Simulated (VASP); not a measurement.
Calculation: PBE GGA, VASP's PBE PAW potentials (set 64) (plane waves; VASP 6.6.1).

A VASP calculation is set up with these files.

INCAR:
```
SYSTEM = PtTe2
PREC = Accurate
ENCUT = 520
EDIFF = 1E-7
NELM = 100
ALGO = Normal
LREAL = .FALSE.
LASPH = .TRUE.
ISMEAR = -5
GGA = PE
LMAXMIX = 6
LWAVE = .FALSE.
LCHARG = .TRUE.
LORBIT = 11
NEDOS = 601
ISIF = 2
LEFG = .TRUE.
```

**POSCAR**
```
PtTe2
1
    2.0414955055    -3.5359735470     0.0000000000
    2.0414955055     3.5359735470    -0.0000000000
    0.0000000000     0.0000000000     5.3880428232
Te Pt
2 1
Direct
  0.3333330000   0.6666670000   0.2529536485
  0.6666670000   0.3333330000   0.7470463515
  0.0000000000   0.0000000000   0.0000000000
```

### KPOINTS
```
Automatic mesh
0
Gamma
10 10 7
0 0 0
```

POTCAR, in this order: Te Pt (PBE.64 set). Program: vasp_std.

What VASP printed:

### OSZICAR
```
       N       E                     dE             d eps       ncg     rms          rms(c)
DAV:   1     0.109704460871E+03    0.10970E+03   -0.93615E+03  2408   0.124E+03
DAV:   2    -0.931084591592E+01   -0.11902E+03   -0.11672E+03  3100   0.217E+02
DAV:   3    -0.139016800166E+02   -0.45908E+01   -0.45464E+01  3023   0.452E+01
DAV:   4    -0.139644248427E+02   -0.62745E-01   -0.62781E-01  3234   0.562E+00
DAV:   5    -0.139652660592E+02   -0.84122E-03   -0.84596E-03  3114   0.546E-01    0.123E+01
DAV:   6    -0.137208432624E+02    0.24442E+00   -0.26459E+00  2456   0.150E+01    0.831E+00
DAV:   7    -0.135955150053E+02    0.12533E+00   -0.61859E-01  2456   0.809E+00    0.368E+00
DAV:   8    -0.135741202938E+02    0.21395E-01   -0.69557E-02  2568   0.221E+00    0.944E-01
DAV:   9    -0.135727532191E+02    0.13671E-02   -0.10491E-02  2729   0.974E-01    0.423E-01
DAV:  10    -0.135729501230E+02   -0.19690E-03   -0.14691E-03  2771   0.285E-01    0.904E-02
DAV:  11    -0.135730060781E+02   -0.55955E-04   -0.17877E-04  2960   0.122E-01    0.526E-02
DAV:  12    -0.135729990241E+02    0.70540E-05   -0.14827E-05  2666   0.270E-02    0.334E-02
DAV:  13    -0.135729832621E+02    0.15762E-04   -0.45056E-06  2722   0.145E-02    0.662E-03
DAV:  14    -0.135729742560E+02    0.90061E-05   -0.18278E-06  2883   0.121E-02    0.180E-03
DAV:  15    -0.135729729025E+02    0.13535E-05   -0.17556E-07  1976   0.293E-03    0.935E-04
DAV:  16    -0.135729730011E+02   -0.98614E-07   -0.11495E-08  1312   0.789E-04
   1 F= -.13572973E+02 E0= -.13572973E+02  d E =0.000000E+00
```

### OUTCAR
```
------------------------ aborting loop because EDIFF is reached ----------------------------------------
  FORCE on cell =-STRESS in cart. coord.  units (eV):
  Direction    XX          YY          ZZ          XY          YZ          ZX
  --------------------------------------------------------------------------------------
  Total        0.0711207      0.0711207     -0.0054668      0.0000000      0.0000000      0.0000000
  in kB        1.4648337      1.4648333     -0.1125966      0.0000000      0.0000000      0.0000000
  external PRESSURE =       0.9390235 kB  Pullay stress =       0.0000000 kB
  volume of cell :       77.79
      direct lattice vectors                 reciprocal lattice vectors
     2.041495505 -3.535973547  0.000000000     0.244918492 -0.141403773  0.000000000
     2.041495505  3.535973547  0.000000000     0.244918492  0.141403773  0.000000000
     0.000000000  0.000000000  5.388042823     0.000000000  0.000000000  0.185596149
  FREE ENERGIE OF THE ION-ELECTRON SYSTEM (eV)
  ---------------------------------------------------
  free  energy   TOTEN  =       -13.5729730011 eV

  energy  without entropy=      -13.5729730011  energy(sigma->0) =      -13.57297300

 total charge

# of ion       s       p       d       tot
------------------------------------------
    1        1.397   1.850   0.062   3.310
    2        1.397   1.850   0.062   3.310
    3        0.658   0.605   8.064   9.327
--------------------------------------------------
tot          3.452   4.306   8.188  15.946
```
(Selected blocks of OUTCAR.)

For a metal the tetrahedron method with Blöchl corrections gives inexact stress and forces.

The compound is PtTe2 in the 1T layered structure. It was relaxed first, which changed the volume by +6 %.
